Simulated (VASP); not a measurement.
Method: HSE06 screened hybrid, VASP's PBE PAW potentials (set 64) (plane waves; VASP).

Input for VASP

File POSCAR:
```
Zn36O35P
1
    4.9323206973    -8.5430314063     0.0000000000
    4.9323206973     8.5430314063     0.0000000000
    0.0000000000     0.0000000000    10.5847754337
Zn O P
36 35 1
Direct
  0.2248194262   0.1123123653   0.2481176032
  0.1096563473   0.2214808916   0.0034969053
  0.2162533412   0.1088208625   0.7546181526
  0.1099988893   0.2215279793   0.5000079726
  0.2247768939   0.4458537334   0.2479685942
  0.1114652536   0.5560955554   0.0028247802
  0.2165380576   0.4407538149   0.7543185701
  0.1121946354   0.5567502203   0.5017620184
  0.2222972520   0.7777567179   0.2500441681
  0.1115570392   0.8885492802   0.0031138612
  0.2222348473   0.7777934303   0.7528617196
  0.1120040826   0.8883321359   0.5017581917
  0.5538333625   0.1120652595   0.2481654593
  0.4435613969   0.2205958436   0.9912752049
  0.5589696571   0.1086751314   0.7544992776
  0.4308156102   0.1947863335   0.5144976409
  0.5560682989   0.4446356668   0.2254114998
  0.4435280584   0.5563386252   0.9912173328
  0.5556800060   0.4442360238   0.7449286070
  0.4309002985   0.5689454214   0.5140454943
  0.5538733436   0.7750995900   0.2480331741
  0.4438404583   0.8885583677   0.0030432566
  0.5589129172   0.7831590188   0.7542124568
  0.4431166802   0.8878721559   0.5017996787
  0.8886545826   0.1109951740   0.2509786966
  0.7784060730   0.2215966449   0.0035556628
  0.8885219588   0.1109632039   0.7516161145
  0.7779543753   0.2218955774   0.4999383890
  0.8881443277   0.4461927255   0.2479955541
  0.7797386675   0.5565696317   0.9909753143
  0.8913191251   0.4408792984   0.7542769756
  0.8053242152   0.5691906954   0.5143019000
  0.8881172236   0.7754117332   0.2480465600
  0.7784565272   0.8901898021   0.0033942940
  0.8912251083   0.7836454823   0.7542869247
  0.7780454148   0.8892689092   0.5000146658
  0.2195468020   0.1075898790   0.4396773894
  0.1113581960   0.2223682239   0.1931319045
  0.2186258365   0.1094931055   0.9415536857
  0.1102793469   0.2216940009   0.6888463781
  0.2196050392   0.4449813908   0.4395497068
  0.1113601125   0.5557239113   0.1921083694
  0.2187246568   0.4423233578   0.9413301338
  0.1115984426   0.5561264517   0.6897685317
  0.2221591019   0.7776322072   0.4407720431
  0.1113644748   0.8889600994   0.1923658929
  0.2223608835   0.7777801271   0.9414534972
  0.1114641701   0.8886653387   0.6897396335
  0.5544839379   0.1072448439   0.4396763504
  0.4419436076   0.2173412913   0.1796158016
  0.5574834253   0.1095013694   0.9414946516
  0.4407591500   0.2150494441   0.6996296678
  0.4420291290   0.5579168901   0.1794678791
  0.5556920475   0.4445189998   0.9352077236
  0.4410717626   0.5586138263   0.6992165560
  0.5546885213   0.7803127104   0.4395638461
  0.4443818982   0.8888373410   0.1922174384
  0.5575676225   0.7813170757   0.9413227502
  0.4438741039   0.8884646998   0.6898652600
  0.8886184637   0.1108849208   0.4406734167
  0.7774384584   0.2225853673   0.1931980071
  0.8886820836   0.1110215844   0.9407162650
  0.7777872257   0.2219554207   0.6887991779
  0.8927757763   0.4453734371   0.4395563159
  0.7831306437   0.5583387039   0.1793511297
  0.8904993739   0.4423800897   0.9412477889
  0.7848223765   0.5590403611   0.6993805215
  0.8926897416   0.7804617339   0.4396034404
  0.7773911663   0.8882298346   0.1929984160
  0.8906812185   0.7815874740   0.9413121359
  0.7779348618   0.8892562325   0.6888558667
  0.5558445887   0.4442339528   0.4375457557
```

KPOINTS:
```
kpoints
0
Gamma
  1 1 1
```

### INCAR
```
ISIF=0
SYSTEM=Zn36O35P
PREC=Normal
ISMEAR=0
NELMIN=4
LWAVE=F
EDIFF=1E-5   ! SCF stop (eV)
NELECT=646.0
LHFCALC=T
AEXX=0.25
NELM=50
ENCUT=400   ! plane-wave cut-off (eV)
SIGMA=0.05   ! width (eV)
ISYM=0
HFSCREEN=0.2   ! 1/Angstrom
LCHARG=F
LMAXMIX=4   ! l cut-off of mixed one-centre charges
GGA=PE   ! PBE
ALGO=Normal
LREAL=Auto   ! projection in real space or not
PRECFOCK=Fast
LASPH=T   ! aspherical one-centre terms
```

POTCAR, in this order: Zn O P (PBE.64 set). Program: vasp_gam. Read from the step before: WAVECAR.

Output of the run:

File OSZICAR:
```
       N       E                     dE             d eps       ncg     rms          rms(c)
DAV:   1    -0.404020583736E+03   -0.40402E+03   -0.24445E+01   954   0.437E+01    0.106E+01
DAV:   2    -0.403720585449E+03    0.30000E+00   -0.12264E+01   954   0.149E+01    0.405E+00
DAV:   3    -0.403891095913E+03   -0.17051E+00   -0.10677E+00  1017   0.536E+00    0.289E+00
DAV:   4    -0.403865277174E+03    0.25819E-01   -0.41337E-01   990   0.209E+00    0.170E+00
DAV:   5    -0.403844384288E+03    0.20893E-01   -0.17652E-01   891   0.123E+00    0.108E+00
DAV:   6    -0.403833613315E+03    0.10771E-01   -0.38262E-02  1026   0.802E-01    0.612E-01
DAV:   7    -0.403833236581E+03    0.37673E-03   -0.31268E-02   855   0.526E-01    0.430E-01
DAV:   8    -0.403832111762E+03    0.11248E-02   -0.69528E-03  1035   0.408E-01    0.303E-01
DAV:   9    -0.403831490629E+03    0.62113E-03   -0.54113E-03   936   0.257E-01    0.221E-01
DAV:  10    -0.403831017649E+03    0.47298E-03   -0.20166E-03   864   0.161E-01    0.140E-01
DAV:  11    -0.403830893989E+03    0.12366E-03   -0.12592E-03   954   0.141E-01    0.874E-02
DAV:  12    -0.403831142176E+03   -0.24819E-03   -0.20656E-03   981   0.119E-01    0.111E-01
DAV:  13    -0.403831575098E+03   -0.43292E-03   -0.34196E-03  1017   0.155E-01    0.181E-01
DAV:  14    -0.403832276677E+03   -0.70158E-03   -0.71934E-03  1098   0.268E-01    0.290E-01
DAV:  15    -0.403833973438E+03   -0.16968E-02   -0.18751E-02  1224   0.454E-01    0.477E-01
DAV:  16    -0.403838743359E+03   -0.47699E-02   -0.51791E-02  1134   0.755E-01    0.792E-01
DAV:  17    -0.403850596788E+03   -0.11853E-01   -0.13194E-01  1170   0.123E+00    0.126E+00
DAV:  18    -0.403871854705E+03   -0.21258E-01   -0.27077E-01  1251   0.187E+00    0.177E+00
DAV:  19    -0.403893708822E+03   -0.21854E-01   -0.41320E-01  1260   0.244E+00    0.215E+00
DAV:  20    -0.403905605233E+03   -0.11896E-01   -0.50938E-01  1197   0.299E+00    0.232E+00
DAV:  21    -0.403912369292E+03   -0.67641E-02   -0.57531E-01  1134   0.306E+00    0.241E+00
DAV:  22    -0.403916687214E+03   -0.43179E-02   -0.59203E-01  1179   0.323E+00    0.245E+00
DAV:  23    -0.403915090110E+03    0.15971E-02   -0.57442E-01  1143   0.310E+00    0.243E+00
DAV:  24    -0.403908217858E+03    0.68723E-02   -0.55394E-01  1188   0.275E+00    0.231E+00
DAV:  25    -0.403904279181E+03    0.39387E-02   -0.52462E-01  1143   0.275E+00    0.222E+00
DAV:  26    -0.403906876972E+03   -0.25978E-02   -0.52428E-01  1152   0.252E+00    0.224E+00
DAV:  27    -0.403910741481E+03   -0.38645E-02   -0.51386E-01  1152   0.275E+00    0.230E+00
DAV:  28    -0.403909886318E+03    0.85516E-03   -0.51057E-01  1143   0.282E+00    0.231E+00
DAV:  29    -0.403904088772E+03    0.57975E-02   -0.50150E-01  1197   0.259E+00    0.223E+00
DAV:  30    -0.403900382545E+03    0.37062E-02   -0.48881E-01  1134   0.258E+00    0.217E+00
DAV:  31    -0.403903220201E+03   -0.28377E-02   -0.49976E-01  1161   0.239E+00    0.220E+00
DAV:  32    -0.403908371362E+03   -0.51512E-02   -0.50426E-01  1152   0.269E+00    0.229E+00
DAV:  33    -0.403909003580E+03   -0.63222E-03   -0.51186E-01  1143   0.286E+00    0.232E+00
DAV:  34    -0.403903322206E+03    0.56814E-02   -0.50696E-01  1188   0.263E+00    0.226E+00
DAV:  35    -0.403897753540E+03    0.55687E-02   -0.49035E-01  1152   0.267E+00    0.219E+00
DAV:  36    -0.403899730367E+03   -0.19768E-02   -0.50813E-01  1152   0.241E+00    0.221E+00
DAV:  37    -0.403905708531E+03   -0.59782E-02   -0.51496E-01  1134   0.269E+00    0.230E+00
DAV:  38    -0.403908855665E+03   -0.31471E-02   -0.53037E-01  1125   0.292E+00    0.235E+00
DAV:  39    -0.403906110196E+03    0.27455E-02   -0.53372E-01  1179   0.267E+00    0.230E+00
DAV:  40    -0.403902320775E+03    0.37894E-02   -0.51467E-01  1143   0.276E+00    0.223E+00
DAV:  41    -0.403905629465E+03   -0.33087E-02   -0.53244E-01  1143   0.248E+00    0.224E+00
DAV:  42    -0.403911284805E+03   -0.56553E-02   -0.52369E-01  1134   0.272E+00    0.231E+00
DAV:  43    -0.403912063149E+03   -0.77834E-03   -0.52078E-01  1125   0.292E+00    0.233E+00
DAV:  44    -0.403906601098E+03    0.54621E-02   -0.51269E-01  1179   0.263E+00    0.226E+00
DAV:  45    -0.403900692586E+03    0.59085E-02   -0.48776E-01  1152   0.267E+00    0.218E+00
DAV:  46    -0.403902137715E+03   -0.14451E-02   -0.50306E-01  1143   0.238E+00    0.219E+00
DAV:  47    -0.403907372160E+03   -0.52344E-02   -0.50266E-01  1134   0.262E+00    0.227E+00
DAV:  48    -0.403909458739E+03   -0.20866E-02   -0.51204E-01  1116   0.288E+00    0.232E+00
DAV:  49    -0.403904922930E+03    0.45358E-02   -0.51025E-01  1188   0.266E+00    0.228E+00
DAV:  50    -0.403898260794E+03    0.66621E-02   -0.48930E-01  1170   0.272E+00
   1 F= -.40389826E+03 E0= -.40389826E+03  d E =-.596393E-09
```

File OUTCAR:
```
------------------------ aborting loop EDIFF was not reached (unconverged)  ----------------------------
  volume of cell :      892.02
      direct lattice vectors                 reciprocal lattice vectors
     4.932320697 -8.543031406  0.000000000     0.101372159 -0.058527234  0.000000000
     4.932320697  8.543031406  0.000000000     0.101372159  0.058527234  0.000000000
     0.000000000  0.000000000 10.584775434     0.000000000  0.000000000  0.094475316
  FREE ENERGIE OF THE ION-ELECTRON SYSTEM (eV)
  ---------------------------------------------------
  free  energy   TOTEN  =      -403.8982607937 eV

  energy  without entropy=     -403.8982607931  energy(sigma->0) =     -403.89826079

  exchange ACFDT corr.  =         0.00000000  see jH, gK, PRB 81, 115126
```
(Selected blocks of OUTCAR.)

### stdout
```
...
DAV:  31    -0.403903220201E+03   -0.28377E-02   -0.49976E-01  1161   0.239E+00    0.220E+00
DAV:  32    -0.403908371362E+03   -0.51512E-02   -0.50426E-01  1152   0.269E+00    0.229E+00
DAV:  33    -0.403909003580E+03   -0.63222E-03   -0.51186E-01  1143   0.286E+00    0.232E+00
DAV:  34    -0.403903322206E+03    0.56814E-02   -0.50696E-01  1188   0.263E+00    0.226E+00
DAV:  35    -0.403897753540E+03    0.55687E-02   -0.49035E-01  1152   0.267E+00    0.219E+00
DAV:  36    -0.403899730367E+03   -0.19768E-02   -0.50813E-01  1152   0.241E+00    0.221E+00
DAV:  37    -0.403905708531E+03   -0.59782E-02   -0.51496E-01  1134   0.269E+00    0.230E+00
DAV:  38    -0.403908855665E+03   -0.31471E-02   -0.53037E-01  1125   0.292E+00    0.235E+00
DAV:  39    -0.403906110196E+03    0.27455E-02   -0.53372E-01  1179   0.267E+00    0.230E+00
DAV:  40    -0.403902320775E+03    0.37894E-02   -0.51467E-01  1143   0.276E+00    0.223E+00
DAV:  41    -0.403905629465E+03   -0.33087E-02   -0.53244E-01  1143   0.248E+00    0.224E+00
DAV:  42    -0.403911284805E+03   -0.56553E-02   -0.52369E-01  1134   0.272E+00    0.231E+00
DAV:  43    -0.403912063149E+03   -0.77834E-03   -0.52078E-01  1125   0.292E+00    0.233E+00
DAV:  44    -0.403906601098E+03    0.54621E-02   -0.51269E-01  1179   0.263E+00    0.226E+00
DAV:  45    -0.403900692586E+03    0.59085E-02   -0.48776E-01  1152   0.267E+00    0.218E+00
DAV:  46    -0.403902137715E+03   -0.14451E-02   -0.50306E-01  1143   0.238E+00    0.219E+00
DAV:  47    -0.403907372160E+03   -0.52344E-02   -0.50266E-01  1134   0.262E+00    0.227E+00
DAV:  48    -0.403909458739E+03   -0.20866E-02   -0.51204E-01  1116   0.288E+00    0.232E+00
DAV:  49    -0.403904922930E+03    0.45358E-02   -0.51025E-01  1188   0.266E+00    0.228E+00
DAV:  50    -0.403898260794E+03    0.66621E-02   -0.48930E-01  1170   0.272E+00

 -----------------------------------------------------------------------------
|                                                                             |
|           W    W    AA    RRRRR   N    N  II  N    N   GGGG   !!!           |
|           W    W   A  A   R    R  NN   N  II  NN   N  G    G  !!!           |
|           W    W  A    A  R    R  N N  N  II  N N  N  G       !!!           |
|           W WW W  AAAAAA  RRRRR   N  N N  II  N  N N  G  GGG   !            |
|           WW  WW  A    A  R   R   N   NN  II  N   NN  G    G                |
|           W    W  A    A  R    R  N    N  II  N    N   GGGG   !!!           |
|                                                                             |
|     The electronic self-consistency was not achieved in the given           |
|     number of steps (NELM). The forces and other quantities evaluated       |
|     might not be reliable so examine the results carefully. If you find     |
|     spurious results, we suggest increasing NELM, if you were close to      |
|     convergence or switching to a different ALGO or adjusting the           |
|     density mixing parameters otherwise.                                    |
|                                                                             |
 -----------------------------------------------------------------------------

   1 F= -.40389826E+03 E0= -.40389826E+03  d E =-.596393E-09
```

Convergence was not reached.

The cell is charged, with a uniform compensating background. The supercell is sampled at Γ alone, which is coarse: total energies, pressure and levels can be off, energies of defects by several tenths of an eV.

The cell is a supercell with a defect, built from ZnO (wurtzite): P_O, charge +1. The cell's shape comes from a PBE relaxation. The run is not spin-polarised, so no state with unpaired spins was tried.
